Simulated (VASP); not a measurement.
```
GeSi62
1.0
   10.93707     0.00000     0.00000
    0.00000    10.93707     0.00000
    0.00000     0.00000    10.93707
Si Ge
62 1
Direct
  0.50000   0.00000   0.00000
  0.62500   0.12500   0.12500
  0.75000   0.25000   0.00000
  0.87500   0.37500   0.12500
  0.75000   0.00000   0.25000
  0.87500   0.12500   0.37500
  0.00000   0.00000   0.00000
  0.12500   0.12500   0.12500
  0.25000   0.25000   0.00000
  0.37500   0.37500   0.12500
  0.50000   0.50000   0.00000
  0.62500   0.62500   0.12500
  0.75000   0.75000   0.00000
  0.87500   0.87500   0.12500
  0.25000   0.00000   0.25000
  0.37500   0.12500   0.37500
  0.50335   0.24564   0.24807
  0.75266   0.49961   0.24546
  0.87500   0.62500   0.37500
  0.50000   0.00000   0.50000
  0.62500   0.12500   0.62500
  0.74553   0.24629   0.50262
  0.87500   0.37500   0.62500
  0.75000   0.00000   0.75000
  0.87500   0.12500   0.87500
  0.00000   0.50000   0.00000
  0.12500   0.62500   0.12500
  0.25000   0.75000   0.00000
  0.37500   0.87500   0.12500
  0.00000   0.25000   0.25000
  0.12500   0.37500   0.37500
  0.25000   0.50000   0.25000
  0.37500   0.62500   0.37500
  0.50000   0.75000   0.25000
  0.62500   0.87500   0.37500
  0.00000   0.00000   0.50000
  0.12500   0.12500   0.62500
  0.25000   0.25000   0.50000
  0.37500   0.37500   0.62500
  0.62500   0.62500   0.62500
  0.75000   0.75000   0.50000
  0.87500   0.87500   0.62500
  0.25000   0.00000   0.75000
  0.37500   0.12500   0.87500
  0.50000   0.25000   0.75000
  0.62500   0.37500   0.87500
  0.75000   0.50000   0.75000
  0.87500   0.62500   0.87500
  0.00000   0.75000   0.25000
  0.12500   0.87500   0.37500
  0.00000   0.50000   0.50000
  0.12500   0.62500   0.62500
  0.25000   0.75000   0.50000
  0.37500   0.87500   0.62500
  0.00000   0.25000   0.75000
  0.12500   0.37500   0.87500
  0.25000   0.50000   0.75000
  0.37500   0.62500   0.87500
  0.50000   0.75000   0.75000
  0.62500   0.87500   0.87500
  0.00000   0.75000   0.75000
  0.12500   0.87500   0.87500
  0.49801   0.50187   0.49773
```
Cell charge -1.

Calculation: PBE GGA, VASP's PBE PAW potentials (set 64) (plane waves; VASP 6.6.1). Numerical set-up: PREC = Normal, LREAL = Auto, ISYM = 0, NELECT = 253.0, EDIFF = 1E-5, 400 eV cut-off, 1×1×1 Γ-centred mesh, Gaussian smearing of 0.050 eV, potentials Si Ge. Starting moments (MAGMOM): 63*0.0476. The cell's moment is fixed (NUPDOWN = 3): this is the high-spin state (quartet), imposed and not shown to be the ground state; the low-spin doublet may lie lower and relax differently.

The cell is charged, with a uniform compensating background. The supercell is sampled at Γ alone, which is coarse: total energies, pressure and levels can be off, energies of defects by several tenths of an eV.

### Question
The ions are relaxed. Which structure does the run end with?

### Answer

```
GeSi62
1.0
   10.93707     0.00000     0.00000
    0.00000    10.93707     0.00000
    0.00000     0.00000    10.93707
Si Ge
62 1
Cartesian
  5.46885   0.00288   0.00471
  6.82228   1.39007   1.39048
  8.19033   2.74527   0.01261
  9.54487   4.11484   1.39024
  8.19022   0.01316   2.74555
  9.54255   1.39182   4.11466
 10.93482  10.93560   0.00137
  1.35993   1.37452   1.37362
  2.73546   2.73766   0.00466
  4.11169   4.09860   1.38639
  5.46958   5.46606   0.00888
  6.83601   6.82594   1.38407
  8.19557   8.20095   0.00446
  9.55849   9.57466   1.37460
  2.73382   0.00527   2.73744
  4.10996   1.38471   4.09865
  5.48408   2.77391   2.77473
  8.16202   5.45463   2.77333
  9.55221   6.82515   4.09943
  5.47014   0.00762   5.46536
  6.83616   1.38415   6.82715
  8.15692   2.77595   5.45169
  9.55025   4.09835   6.82416
  8.19727   0.00448   8.20099
  9.56023   1.37388   9.57604
 10.93349   5.46730   0.00381
  1.36098   6.83644   1.36869
  2.73677   8.20030  10.93566
  4.10134   9.57401   1.36931
 10.92209   2.74430   2.74493
  1.36545   4.10359   4.10411
  2.72961   5.47071   2.73361
  4.11983   6.81569   4.07687
  5.46525   8.20510   2.73366
  6.83311   9.56942   4.10390
 10.93247   0.00300   5.46530
  1.35924   1.36724   6.83432
  2.72955   2.73232   5.47180
  4.12026   4.07740   6.81487
  6.85911   6.81619   6.81613
  8.20399   8.20451   5.47174
  9.56842   9.57636   6.83377
  2.73454  10.93647   8.20068
  4.10222   1.36781   9.57437
  5.46465   2.73437   8.20669
  6.83227   4.10502   9.56979
  8.20332   5.47186   8.20536
  9.56745   6.83488   9.57654
 10.92922   8.20251   2.73878
  1.37245   9.56413   4.10301
 10.92938   5.46675   5.46738
  1.37411   6.83071   6.83200
  2.74953   8.18806   5.46138
  4.10799   9.56456   6.83033
 10.93045   2.73786   8.20134
  1.37185   4.10348   9.56476
  2.74987   5.46058   8.18814
  4.10692   6.82978   9.56369
  5.47624   8.18695   8.18725
  6.83146   9.56536   9.56425
 10.93625   8.20078   8.20095
  1.36841   9.56659   9.56740
  5.64085   5.29611   5.29494
```
Cell charge -1. The cell ends with 3.00 μB, on the first 30 sites 0.02 0.01 0.00 0.01 0.00 0.01 0.00 0.00 0.02 0.01 0.00 0.01 0.01 0.00 0.02 0.01 0.16 0.17 0.01 0.00 0.01 0.16 0.01 0.02 0.00 0.02 0.01 0.00 0.01 0.00 μB.

### Question
How much energy does the relaxation gain?

### Answer
The energy (σ→0) changes by -3.4 meV/atom, in 17 ionic steps.

The cell is a supercell with a defect, built from Si (diamond): Ge_Si-vac_Si, charge -1.
